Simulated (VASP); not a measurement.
Calculation: PW91 GGA, VASP's PBE PAW potentials (set 64) (plane waves; VASP 6.6.1).

The input files of a VASP run:

File KPOINTS:
```
Automatic mesh
0
Gamma
6 6 6
0 0 0
```

### INCAR
```
ALGO = Normal
EDIFF = 1E-6
EDIFFG = -0.02
ENCUT = 520
GGA = 91
IBRION = 2
ISIF = 3
ISMEAR = 0
LASPH = .TRUE.
LCHARG = .FALSE.
LREAL = .FALSE.
LWAVE = .FALSE.
NELM = 100
NSW = 60
PREC = Accurate
SIGMA = 0.05
SYSTEM = Mg2Si
```

**POSCAR**
```
Mg2Si
1
    0.0000000000     3.1750000000     3.1750000000
    3.1750000000     0.0000000000     3.1750000000
    3.1750000000     3.1750000000     0.0000000000
Mg Si
2 1
Direct
  0.2500000000   0.2500000000   0.2500000000
  0.7500000000   0.7500000000   0.7500000000
  0.0000000000   0.0000000000   0.0000000000
```

POTCAR, in this order: Mg Si (PBE.64 set). Program: vasp_std.

The resulting files:

### OUTCAR
```
 ion  position               nearest neighbor table
   1  0.250  0.250  0.250-   3 2.75   3 2.75   3 2.75   3 2.75   2 3.17   2 3.17   2 3.17   2 3.17
                             2 3.17   2 3.17
   2  0.750  0.750  0.750-   3 2.75   3 2.75   3 2.75   3 2.75   1 3.17   1 3.17   1 3.17   1 3.17
                             1 3.17   1 3.17
   3  0.000  0.000  0.000-   2 2.75   2 2.75   2 2.75   1 2.75   1 2.75   1 2.75   2 2.75   1 2.75
  LATTYP: Found a face centered cubic cell.
 ALAT       =     6.3500000000
 Subroutine PRICEL returns:
 Original cell was already a primitive cell.
 Subroutine GETGRP returns: Found 48 space group operations
The static configuration has the point symmetry O_h .
The dynamic configuration has the point symmetry O_h .
 Subroutine INISYM returns: Found 48 space group operations
 Subroutine IBZKPT returns following result:
 Found     16 irreducible k-points:

 Following reciprocal coordinates:
            Coordinates               Weight
  0.000000  0.000000  0.000000      1.000000
  0.166667  0.000000  0.000000      8.000000
  0.333333  0.000000  0.000000      8.000000
  0.500000  0.000000  0.000000      4.000000
  0.166667  0.166667  0.000000      6.000000
  0.333333  0.166667  0.000000     24.000000
  0.500000  0.166667  0.000000     24.000000
 -0.333333  0.166667  0.000000     24.000000
 -0.166667  0.166667  0.000000     12.000000
  0.333333  0.333333  0.000000      6.000000
  0.500000  0.333333  0.000000     24.000000
 -0.333333  0.333333  0.000000     12.000000
  0.500000  0.500000  0.000000      3.000000
  0.500000  0.333333  0.166667     24.000000
 -0.333333  0.333333  0.166667     24.000000
 -0.333333  0.500000  0.166667     12.000000
   k-points           NKPTS =     16   k-points in BZ     NKDIM =     16   number of bands    NBANDS=      8
   number of dos      NEDOS =    301   number of ions     NIONS =      3
   total plane-waves  NPLWV =  46656
   dimension x,y,z NGX =    36 NGY =   36 NGZ =   36
   dimension x,y,z NGXF=    72 NGYF=   72 NGZF=   72
...
```

**OSZICAR**
```
       N       E                     dE             d eps       ncg     rms          rms(c)
DAV:   1     0.442655711498E+01    0.44266E+01   -0.27126E+03   256   0.713E+02
DAV:   2    -0.916006047088E+01   -0.13587E+02   -0.13184E+02   344   0.642E+01
DAV:   3    -0.948154069360E+01   -0.32148E+00   -0.32148E+00   328   0.106E+01
DAV:   4    -0.948317603967E+01   -0.16353E-02   -0.16353E-02   416   0.974E-01
DAV:   5    -0.948317853485E+01   -0.24952E-05   -0.24952E-05   312   0.297E-02    0.345E+00
DAV:   6    -0.896950750910E+01    0.51367E+00   -0.13160E+00   264   0.479E+00    0.191E+00
DAV:   7    -0.890132134822E+01    0.68186E-01   -0.41954E-01   320   0.290E+00    0.917E-01
DAV:   8    -0.890179879168E+01   -0.47744E-03   -0.96875E-03   296   0.774E-01    0.214E-01
DAV:   9    -0.890179190789E+01    0.68838E-05   -0.13397E-04   368   0.848E-02    0.143E-01
DAV:  10    -0.890184563244E+01   -0.53725E-04   -0.12608E-04   280   0.652E-02    0.512E-02
DAV:  11    -0.890184141064E+01    0.42218E-05   -0.79195E-06   320   0.144E-02    0.219E-02
DAV:  12    -0.890184055520E+01    0.85544E-06   -0.64901E-06   256   0.121E-02
   1 F= -.89018406E+01 E0= -.89018382E+01  d E =-.890184E+01
       N       E                     dE             d eps       ncg     rms          rms(c)
DAV:   1    -0.890212316447E+01   -0.28175E-03   -0.31183E-03   304   0.311E-01    0.480E-02
DAV:   2    -0.890202387056E+01    0.99294E-04   -0.27746E-04   272   0.797E-02    0.247E-02
DAV:   3    -0.890200537398E+01    0.18497E-04   -0.86840E-05   304   0.418E-02    0.520E-03
DAV:   4    -0.890200367910E+01    0.16949E-05   -0.20677E-06   272   0.108E-02    0.347E-03
DAV:   5    -0.890200249130E+01    0.11878E-05   -0.13398E-07   136   0.334E-03    0.112E-03
DAV:   6    -0.890200254065E+01   -0.49347E-07   -0.12732E-08   128   0.962E-04
   2 F= -.89020025E+01 E0= -.89020006E+01  d E =-.161985E-03
```

File OUTCAR:
```
------------------------ aborting loop because EDIFF is reached ----------------------------------------
  FORCE on cell =-STRESS in cart. coord.  units (eV):
  Direction    XX          YY          ZZ          XY          YZ          ZX
  --------------------------------------------------------------------------------------
  Total       -0.0079306     -0.0079306     -0.0079306      0.0000000     -0.0000000      0.0000000
  in kB       -0.1976569     -0.1976569     -0.1976569      0.0000000     -0.0000000      0.0000000
  external PRESSURE =      -0.1976569 kB  Pullay stress =       0.0000000 kB
  volume of cell :       64.28
      direct lattice vectors                 reciprocal lattice vectors
    -0.000000000  3.179493074  3.179493074    -0.157257773  0.157257773  0.157257773
     3.179493074 -0.000000000  3.179493074     0.157257773 -0.157257773  0.157257773
     3.179493074  3.179493074  0.000000000     0.157257773  0.157257773 -0.157257773
  FREE ENERGIE OF THE ION-ELECTRON SYSTEM (eV)
  ---------------------------------------------------
  free  energy   TOTEN  =        -8.9020025406 eV

  energy  without entropy=       -8.9019987171  energy(sigma->0) =       -8.90200063

 reached required accuracy - stopping structural energy minimisation
```
(Selected blocks of OUTCAR.)

### CONTCAR
```
Mg2Si
   1.00000000000000
    -0.0000000000000000    3.1794930740558809    3.1794930740558809
     3.1794930740558809   -0.0000000000000000    3.1794930740558809
     3.1794930740558809    3.1794930740558809    0.0000000000000000
  Mg              Si
     2     1
Direct
     0.2500000000000000    0.2500000000000000    0.2500000000000000
     0.7500000000000000    0.7500000000000000    0.7500000000000000
     0.0000000000000000    1.0000000000000000    1.0000000000000000
```

The compound is Mg2Si in the antifluorite structure. This run relaxes it. Symmetry was kept, so distortions that lower it aren't found. The start is the result of an earlier pass.
